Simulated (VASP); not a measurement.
OSZICAR of a VASP run on Si (diamond):

**OSZICAR**
```
...
RMM:   9    -0.342659437309E+02   -0.20606E-05    0.33846E-05   651   0.244E-04
RMM:  10    -0.342659443386E+02   -0.60775E-06    0.10214E-05   466   0.146E-04
RMM:  11    -0.342659443552E+02   -0.16607E-07    0.11577E-06   367   0.135E-04
RMM:  12    -0.342659443533E+02    0.19461E-08    0.28884E-06   285   0.135E-04
RMM:  13    -0.342659443566E+02   -0.32951E-08   -0.83018E-07   235   0.133E-04
 Linear response G [H, r] |phi>, progress :
  Direction:   2
       N       E                     dE             d eps       ncg     rms
RMM:   1    -0.421290530001E+02   -0.42129E+02   -0.28841E+01  1100   0.522E+01
RMM:   2    -0.354747620393E+02    0.66543E+01   -0.33618E+00   753   0.128E+01
RMM:   3    -0.354341902880E+02    0.40572E-01   -0.13241E-01   763   0.216E+00
RMM:   4    -0.354300749907E+02    0.41153E-02   -0.37012E-03   784   0.395E-01
RMM:   5    -0.354300027703E+02    0.72220E-04   -0.15459E-04   790   0.741E-02
RMM:   6    -0.354299990330E+02    0.37373E-05   -0.48981E-06   808   0.152E-02
RMM:   7    -0.354299988445E+02    0.18851E-06    0.99883E-06   827   0.312E-03
RMM:   8    -0.354299984019E+02    0.44257E-06    0.55693E-05   794   0.700E-04
RMM:   9    -0.354299986250E+02   -0.22311E-06    0.38868E-05   671   0.225E-04
RMM:  10    -0.354299996051E+02   -0.98004E-06   -0.21757E-06   466   0.127E-04
RMM:  11    -0.354299996176E+02   -0.12537E-07    0.33662E-06   374   0.117E-04
RMM:  12    -0.354299996174E+02    0.21220E-09   -0.40899E-06   294   0.117E-04
RMM:  13    -0.354299996182E+02   -0.78889E-09    0.88461E-08   228   0.115E-04
 Linear response G [H, r] |phi>, progress :
  Direction:   3
       N       E                     dE             d eps       ncg     rms
RMM:   1    -0.222898119015E+02   -0.22290E+02    0.99633E+01  1068   0.469E+01
RMM:   2    -0.185996746578E+02    0.36901E+01   -0.25050E+00   741   0.114E+01
RMM:   3    -0.185988393533E+02    0.83530E-03   -0.91672E-02   745   0.194E+00
RMM:   4    -0.185972895526E+02    0.15498E-02   -0.31874E-03   774   0.358E-01
RMM:   5    -0.185972325723E+02    0.56980E-04   -0.13516E-04   780   0.693E-02
RMM:   6    -0.185972307517E+02    0.18206E-05   -0.63825E-06   802   0.144E-02
RMM:   7    -0.185972306290E+02    0.12269E-06   -0.69419E-07   801   0.305E-03
RMM:   8    -0.185972306148E+02    0.14217E-07    0.29276E-06   755   0.708E-04
RMM:   9    -0.185972306163E+02   -0.15641E-08    0.12982E-06   655   0.229E-04
RMM:  10    -0.185972306347E+02   -0.18331E-07    0.33379E-07   475   0.132E-04
RMM:  11    -0.185972306364E+02   -0.17573E-08    0.24165E-05   371   0.120E-04
RMM:  12    -0.185972306337E+02    0.27278E-08    0.18631E-05   254   0.119E-04
RMM:  13    -0.185972306323E+02    0.13418E-08   -0.22412E-07   186   0.118E-04
RMM:  14    -0.185972306319E+02    0.45520E-09    0.41762E-06   163   0.117E-04
 Linear response to external field (no local field effect), progress :
  Direction:   1
       N       E                     dE             d eps       ncg     rms          rms(c)
RMM:   1    -0.211134507731E+01   -0.21113E+01   -0.10979E+01   956   0.523E+00
RMM:   2    -0.214809379857E+01   -0.36749E-01   -0.23750E-02   747   0.981E-01
RMM:   3    -0.214859771573E+01   -0.50392E-03   -0.51717E-04   746   0.113E-01
RMM:   4    -0.214860820478E+01   -0.10489E-04   -0.15536E-05   759   0.182E-02
RMM:   5    -0.214860853131E+01   -0.32653E-06   -0.62237E-07   756   0.288E-03
RMM:   6    -0.214860854047E+01   -0.91580E-08   -0.45856E-08   718   0.510E-04
 Linear response to external field (no local field effect), progress :
  Direction:   2
       N       E                     dE             d eps       ncg     rms          rms(c)
RMM:   1    -0.213120242885E+01   -0.21312E+01   -0.10971E+01   951   0.527E+00
RMM:   2    -0.217374387622E+01   -0.42541E-01   -0.23624E-02   739   0.971E-01
RMM:   3    -0.217423071938E+01   -0.48684E-03   -0.50389E-04   743   0.111E-01
RMM:   4    -0.217424085088E+01   -0.10131E-04   -0.15129E-05   757   0.177E-02
RMM:   5    -0.217424116513E+01   -0.31425E-06   -0.62423E-07   748   0.282E-03
RMM:   6    -0.217424117308E+01   -0.79537E-08   -0.49365E-08   711   0.495E-04
 Linear response to external field (no local field effect), progress :
  Direction:   3
       N       E                     dE             d eps       ncg     rms          rms(c)
RMM:   1    -0.784533776832E+00   -0.78453E+00   -0.40649E+00   944   0.365E+00
RMM:   2    -0.805640129858E+00   -0.21106E-01   -0.11447E-02   725   0.755E-01
RMM:   3    -0.805858628217E+00   -0.21850E-03   -0.20749E-04   728   0.891E-02
RMM:   4    -0.805861979591E+00   -0.33514E-05   -0.55821E-06   747   0.137E-02
RMM:   5    -0.805862073075E+00   -0.93484E-07   -0.20788E-07   744   0.208E-03
RMM:   6    -0.805862074147E+00   -0.10721E-08   -0.16739E-08   709   0.359E-04
 Linear response to external field, progress :
  Direction:   1
       N       E                     dE             d eps       ncg     rms          rms(c)
RMM:   1    -0.167679893957E+01   -0.16768E+01   -0.86825E+00  1911   0.469E+00
RMM:   2    -0.170912795332E+01   -0.32329E-01   -0.19734E-02  1495   0.895E-01    0.170E+00
RMM:   3    -0.167298317246E+01    0.36145E-01   -0.31480E-02  1480   0.994E-01    0.970E-01
RMM:   4    -0.173865629962E+01   -0.65673E-01   -0.37719E-02  1481   0.115E+00    0.174E-01
RMM:   5    -0.176095069776E+01   -0.22294E-01   -0.14888E-03  1483   0.301E-01    0.368E-02
RMM:   6    -0.176244567549E+01   -0.14950E-02   -0.41188E-05  1532   0.489E-02    0.180E-02
RMM:   7    -0.176351263433E+01   -0.10670E-02   -0.16483E-05  1490   0.313E-02    0.195E-03
RMM:   8    -0.176358710318E+01   -0.74469E-04   -0.38126E-07  1602   0.412E-03    0.662E-04
RMM:   9    -0.176358522059E+01    0.18826E-05    0.12570E-08  1529   0.199E-03    0.259E-04
RMM:  10    -0.176358675096E+01   -0.15304E-05    0.31886E-07  1516   0.376E-04    0.668E-05
RMM:  11    -0.176358602133E+01    0.72963E-06    0.20238E-08  1066   0.671E-05    0.157E-05
RMM:  12    -0.176358666449E+01   -0.64316E-06    0.20855E-07   627   0.481E-05    0.327E-06
 Linear response to external field, progress :
  Direction:   2
       N       E                     dE             d eps       ncg     rms          rms(c)
RMM:   1    -0.167436627601E+01   -0.16744E+01   -0.86582E+00  1923   0.473E+00
RMM:   2    -0.170914998884E+01   -0.34784E-01   -0.19461E-02  1494   0.902E-01    0.170E+00
RMM:   3    -0.167298549608E+01    0.36164E-01   -0.31438E-02  1481   0.994E-01    0.970E-01
RMM:   4    -0.173867862189E+01   -0.65693E-01   -0.37787E-02  1481   0.115E+00    0.174E-01
RMM:   5    -0.176094399499E+01   -0.22265E-01   -0.14930E-03  1483   0.301E-01    0.368E-02
RMM:   6    -0.176244756751E+01   -0.15036E-02   -0.41603E-05  1525   0.490E-02    0.181E-02
RMM:   7    -0.176351155326E+01   -0.10640E-02   -0.16604E-05  1490   0.314E-02    0.196E-03
RMM:   8    -0.176358717651E+01   -0.75623E-04   -0.38686E-07  1600   0.415E-03    0.667E-04
RMM:   9    -0.176358518915E+01    0.19874E-05    0.18123E-08  1525   0.201E-03    0.260E-04
RMM:  10    -0.176358671506E+01   -0.15259E-05    0.32011E-07  1510   0.377E-04    0.666E-05
RMM:  11    -0.176358595647E+01    0.75859E-06   -0.69563E-08  1055   0.672E-05    0.157E-05
RMM:  12    -0.176358662192E+01   -0.66545E-06   -0.11641E-08   631   0.480E-05    0.321E-06
 Linear response to external field, progress :
  Direction:   3
       N       E                     dE             d eps       ncg     rms          rms(c)
RMM:   1    -0.167591607666E+01   -0.16759E+01   -0.86737E+00  1924   0.473E+00
RMM:   2    -0.170916313421E+01   -0.33247E-01   -0.19259E-02  1494   0.901E-01    0.170E+00
RMM:   3    -0.167298704586E+01    0.36176E-01   -0.31409E-02  1481   0.994E-01    0.970E-01
RMM:   4    -0.173868827062E+01   -0.65701E-01   -0.37806E-02  1481   0.115E+00    0.174E-01
RMM:   5    -0.176094523560E+01   -0.22257E-01   -0.14947E-03  1483   0.302E-01    0.367E-02
RMM:   6    -0.176244653502E+01   -0.15013E-02   -0.41745E-05  1524   0.490E-02    0.181E-02
RMM:   7    -0.176351104382E+01   -0.10645E-02   -0.16705E-05  1493   0.315E-02    0.197E-03
RMM:   8    -0.176358709224E+01   -0.76048E-04   -0.40369E-07  1605   0.414E-03    0.668E-04
RMM:   9    -0.176358523667E+01    0.18556E-05   -0.14359E-07  1532   0.201E-03    0.262E-04
RMM:  10    -0.176358670665E+01   -0.14700E-05   -0.15389E-07  1503   0.376E-04    0.662E-05
RMM:  11    -0.176358593669E+01    0.76996E-06   -0.81020E-08  1070   0.670E-05    0.157E-05
RMM:  12    -0.176358660537E+01   -0.66867E-06    0.12388E-08   631   0.477E-05    0.316E-06
```

Q: The log's lines begin with RMM. Do they show which ALGO was set for the ground state?

A: No. These lines come from the linear-response solver, which LEPSILON = .TRUE. calls after the ground state. The INCAR had ALGO = Normal, which is blocked Davidson for the ground state.

Q: Is the E in the last line the crystal's total energy?

A: No. It belongs to the linear response to an external field along direction 3. The calculation finished normally. It ran with EDIFF = 1E-8, NELM = 100 (PBE GGA, plane waves, VASP's PBE PAW potentials (set 64)).

The compound is Si in the diamond structure. This cell is one point of a volume scan, at 1.06 of the reference volume.
